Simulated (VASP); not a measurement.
# Na4Li7S2Cl7 in VASP: notebook, part 2 of 2

VASP 6.6.1. The steps go on from the part before.

## (4) Single point, PBE+D3(BJ)

INCAR reads:

```
PREC     = Accurate       # precision mode
ENCUT    = 520            # plane-wave cutoff, eV
EDIFF    = 1E-7           # SCF threshold, eV
ISMEAR   = -1             # smearing method
SIGMA    = 0.1551         # smearing width, eV
LREAL    = Auto         
LASPH    = True           # aspherical terms in the spheres
NELM     = 60             # most SCF steps
ALGO     = Normal         # electronic algorithm
ISIF     = 2              # what is computed and relaxed
LWAVE    = False          # write WAVECAR
LCHARG   = False          # write CHGCAR
GGA      = PE             # functional
IVDW     = 12             # dispersion correction
NBANDS   = 71             # bands
```

KPOINTS reads:

```
regular mesh
0
Gamma
  3 3 3
```

POSCAR reads:

```
Na4Li7S2Cl7
1.0
    7.4728680000      0.0415700000     -0.1084870000
    0.0415700000      7.3694800000     -0.0643420000
   -0.1084870000     -0.0643420000      7.5562280000
Na S Li Cl
4 2 7 7
Direct
    0.6451828743      0.5821636338      0.5417601066
    0.0681996324      0.9360873560      0.7862098844
    0.5282224435      0.8063738330      0.9782447872
    0.9267742899      0.0136033321      0.0722796859
    0.5155125899      0.6001897495      0.2279878369
    0.0871840000      0.3097420702      0.2245895707
    0.9129113432      0.1802887302      0.4140484183
    0.1832118240      0.6606509790      0.2455705051
    0.2669290043      0.2398069236      0.5175277201
    0.8435843911      0.4472725992      0.0806885919
    0.4180912734      0.2222202628      0.1587044733
    0.3044536931      0.4426645017      0.0126100052
    0.4240465606      0.0437951454      0.6875723013
    0.8867621963      0.7194175176      0.9387127687
    0.6006199659      0.2017355810      0.9405831994
    0.0022630821      0.2637926694      0.7327323818
    0.5882747875      0.1468991434      0.4734176609
    0.2504941906      0.9564281602      0.0654085993
    0.2933968914      0.5882709698      0.6804163311
    0.1836655241      0.9114774621      0.4993325779
```

Command:

```
$ cat potpaw_PBE.64/Na_pv/POTCAR potpaw_PBE.64/S/POTCAR potpaw_PBE.64/Li_sv/POTCAR potpaw_PBE.64/Cl/POTCAR > POTCAR
$ mpirun -np 1 vasp_std > vasp.out
```

Run time: 9.7 min. Hardware: 1 thread of Intel Xeon Platinum 8488C (Sapphire Rapids), shared host; peak memory 0.59 GiB.

The run converged. Its results:

```
Free energy                : -69.1797 eV
Largest force              : 1.834 eV/Å
Band gap on the k mesh     : 2.21 eV (least direct gap 2.22 eV)
Dispersion energy per atom : -0.205 eV
```

Forces in eV/Å, atoms in the order of the input:
```
Na  -0.153 -0.297  0.256
Na  -0.047 -0.430 -0.438
Na   0.568 -0.168 -0.415
Na  -0.751  1.260  0.726
S   -0.290 -1.320 -0.219
S    0.351  1.322  0.001
Li  -0.185  0.057  1.086
Li   0.557  0.027  0.592
Li  -0.747  0.994 -0.706
Li  -0.546  0.074 -0.010
Li   0.004 -0.425  1.350
Li  -0.174  0.671 -0.839
Li   0.348 -0.412  0.364
Cl  -0.802 -1.147 -0.310
Cl   0.117 -0.358 -0.506
Cl  -0.038  0.161 -0.289
Cl   0.048  0.091 -0.384
Cl   0.605 -0.272 -0.052
Cl   1.115 -0.919  1.129
Cl   0.021  1.091 -1.337
```

Levels at points of the mesh, in eV from the valence-band top:
```tsv
k point	band 52	band 53	band 54	band 55	band 56	band 57	band 58	band 59
(0.00, 0.00, 0.00)	-0.75	-0.50	-0.07	-0.01	2.21	3.64	4.13	4.36
```

Caveat: the atoms stand as in a frame of molecular dynamics.

## (5) Single point, PBE+D3(BJ)

INCAR reads:

```
ALGO = Normal
EDIFF = 1E-6
ENCUT = 520
GGA = PE
ISIF = 2
ISMEAR = -1
IVDW = 12
LASPH = T
LCHARG = T
LELF = T
LREAL = Auto
LVHAR = T
LWAVE = F
NBANDS = 71
NELM = 60
PREC = Accurate
SIGMA = 0.112
```

KPOINTS reads:

```
k-points
0
Gamma
  3 3 3
```

POSCAR reads:

```
Na4Li7S2Cl7
1.0
    7.4728680000      0.0415700000     -0.1084870000
    0.0415700000      7.3694800000     -0.0643420000
   -0.1084870000     -0.0643420000      7.5562280000
Na S Li Cl
4 2 7 7
Direct
    0.7034100321      0.4770857011      0.5317336558
    0.9071003760      0.9528494559      0.6200626053
    0.4655188999      0.7710065669      0.9425083382
    0.8552066600      0.1044192115      0.0771992745
    0.5485224013      0.5560699117      0.1872524056
    0.0777648053      0.3589279773      0.1385013537
    0.9725859703      0.2259193077      0.3590561939
    0.3816518639      0.8790942996      0.2627198053
    0.2790562033      0.4384538650      0.3665945690
    0.8198504023      0.5134759718      0.1245250007
    0.4273488975      0.2969783254      0.0709148741
    0.1649191312      0.4868672327      0.8058194426
    0.2985055738      0.1545537341      0.6125568922
    0.7846973218      0.6605927502      0.8012133357
    0.5703847371      0.1424139860      0.8293347898
    0.0030646826      0.2706379640      0.6472307345
    0.6887174946      0.0974670606      0.3807691263
    0.1682854063      0.9187638702      0.0934035807
    0.4114089871      0.5074365101      0.6536137604
    0.2588853824      0.8963579675      0.5003338742
```

Command:

```
$ cat potpaw_PBE.64/Na_pv/POTCAR potpaw_PBE.64/S/POTCAR potpaw_PBE.64/Li_sv/POTCAR potpaw_PBE.64/Cl/POTCAR > POTCAR
$ mpirun -np 1 vasp_std > vasp.out
```

Wall time 7.9 min (1 thread of Intel Xeon Platinum 8488C (Sapphire Rapids), shared host); peak memory 0.58 GiB.

Results (log left out):

* Free energy: -71.0127 eV
* Largest force: 1.695 eV/Å
* Band gap on the k mesh: 3.00 eV
* Dispersion energy per atom: -0.203 eV

Forces in eV/Å, atoms in the order of the input:
```
Na   0.358 -0.299 -0.706
Na  -0.335 -1.052  0.326
Na   0.089  0.329 -1.052
Na  -0.438 -0.724 -0.994
S   -0.940  0.014  1.411
S    1.096  0.886 -0.355
Li  -0.120 -0.357  0.517
Li   1.376 -0.639  0.202
Li   0.412  0.962 -0.331
Li   0.587  0.506 -0.788
Li  -0.175 -0.097 -0.307
Li  -0.698  0.077  0.664
Li   0.688  0.537  0.817
Cl   1.041  0.691  0.354
Cl  -0.136 -0.479  0.584
Cl   0.600  0.643  0.309
Cl  -0.270 -0.120 -0.495
Cl  -0.646 -0.214 -1.473
Cl  -1.599 -0.351  0.058
Cl  -0.889 -0.313  1.258
```

Levels at points of the mesh, in eV from the valence-band top:
```csv
k point,band 51,band 52,band 53,band 54,band 55,band 56,band 57,band 58,band 59,band 60
"(0.00, 0.00, 0.00)",-0.96,-0.53,-0.33,-0.16,0.00,3.00,4.01,4.71,5.16,5.21
```

Caveat: the atoms stand as in a frame of molecular dynamics.

## (6) Summary

| task | cell | k mesh | smearing | gap on the mesh (eV) | largest force (eV/Å) |
| --- | --- | --- | --- | --- | --- |
| molecular dynamics | as given, atomic positions A | 1 × 1 × 1, shifted | fermi-dirac 0.1551 eV | - | - |
| molecular dynamics | as given, atomic positions B | 1 × 1 × 1, shifted | fermi-dirac 0.112 eV | - | - |
| single point | as given, atomic positions B | 3 × 3 × 3 | fermi-dirac 0.1551 eV | 2.21 | 1.83 |
| single point | as given, atomic positions C | 3 × 3 × 3 | fermi-dirac 0.112 eV | 3.00 | 1.70 |

Alike in all rows: level PBE+D3(BJ); potentials or basis VASP PAW PBE potentials, release 64 (Na_pv, S, Li_sv, Cl); no spin polarisation; cutoff (eV) 520.

Caveats: some runs use coarse meshes; the atoms stand as in a frame of molecular dynamics (at least some runs).

Absolute energies hang on the potentials; compare differences alone.
